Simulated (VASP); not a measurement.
# BH₃: convergence, constrained molecular dynamics

BH₃, molecule in box, 4 atoms in the cell. PBE, constrained or biased molecular dynamics; PAW potentials B, H (PBE set). VASP 6.6.1.

Wanted: energy drift within 1 meV/atom/ps; energy fluctuation within 1 meV/atom.

Held coordinates: all bonds to hydrogen; Forces: trained on the fly.

POSCAR:
```
BH3
   1.00000000000000
     8.0000000000000000    0.0000000000000000    0.0000000000000000
     0.0000000000000000    8.0000000000000000    0.0000000000000000
     0.0000000000000000    0.0000000000000000    7.5000000000000000
  B               H
     1     3
Direct
     0.3777195416274020    0.6210952399054662    0.8497302270179745
     0.4319159370303868    0.4921267827555650    0.7914995652594793
     0.2523926400313645    0.6207641445139032    0.9378898055428994
     0.4487194799055439    0.7503719360676719    0.8196356257988662
```

The series start from Time step (fs): 1; SHAKETOL: 1e-6. Each series keeps the choices made before it, and each single choice may use up half of a tolerance.

## Time step (fs)

| Time step (fs) | Energy drift (meV/atom/ps) | Energy fluctuation (meV/atom) | Time (s) |
|---|---|---|---|
| 4 | 0.0 | 1.3 | 2.0 |
| 3 | 0.0 | 0.7 | 1.4 |
| 2 | 0.0 | 0.3 | 1.4 |
| 1.5 | 0.0 | 0.2 | 1.7 |
| 1 | 0.0 | 0.1 | 2.3 |
| 0.5 (reference) | 0.0 | 0.0 | 3.8 |

## SHAKETOL

| SHAKETOL | Energy drift (meV/atom/ps) | Energy fluctuation (meV/atom) | Time (s) |
|---|---|---|---|
| 0.01 | -1.3 | 3.7 | 1.4 |
| 0.001 | -0.4 | 1.1 | 1.5 |
| 0.0001 | 0.0 | 0.3 | 1.5 |
| 1e-5 | 0.0 | 0.3 | 1.4 |
| 1e-6 | 0.0 | 0.3 | 1.4 |
| 1e-8 (reference) | 0.0 | 0.3 | 1.5 |

## Question

The rows run from the loosest to the tightest. For each series: choose the loosest value from which every tighter one stays within half of the tolerance.

## Answer

- Time step (fs): 2
- SHAKETOL: 0.0001

## All choices together

| Input | Energy drift (meV/atom/ps) | Energy fluctuation (meV/atom) | Time (s) |
|---|---|---|---|
| no constraints at a long step (naive) | -0.2 | 1.7 | 1.7 |
| chosen settings | 0.0 | 0.3 | 1.5 |
| reference settings throughout | 0.0 | 0.0 | 4.1 |

The tolerance is met.

## The input

INCAR:
```
SYSTEM = BH3
PREC     = Normal         ! precision mode
ENCUT    = 320            ! plane-wave cutoff, eV
ISYM     = 0            
ISMEAR   = 0              ! smearing method
SIGMA    = 0.05           ! smearing width, eV
LWAVE    = .FALSE.        ! write WAVECAR
LCHARG   = .FALSE.        ! write CHGCAR
ML_LMLFF = .TRUE.       
ML_MODE  = run          
NWRITE   = 0            
IBRION   = 0              ! ionic algorithm
ISIF     = 2              ! what is computed and relaxed
TEBEG    = 300          
POTIM    = 2.0            ! step
RANDOM_SEED= 660576 0 0   
MDALGO   = 1            
ANDERSEN_PROB= 0.0          
SHAKETOL = 1E-4         
NSW      = 5000           ! ionic steps
ML_OUTBLOCK= 10            
```

KPOINTS:
```
k-points
0
Gamma
  1 1 1
```

ICONST:
```
R 1 2 0
R 1 3 0
R 1 4 0
```

Commands:
```
cat potpaw_PBE.64/B/POTCAR potpaw_PBE.64/H/POTCAR > POTCAR
cp ../ML_FF ML_FF
cp ../POSCAR.min POSCAR
mpirun -np 4 vasp_gam > vasp.out
```

Limits: ML_FF is the force field of an earlier training run on this subject; POSCAR.min is its relaxed minimum; forces come from a force field fitted to DFT on this subject alone.

The chosen input took VASP 6.6.1 1.5 s on 4 cores (AMD EPYC 9R45 (Zen 5)), a shared host.

## An input that fails: atom out of range

VASP's message: Error reading ICONST (item 1): invalid definition of coordinate.
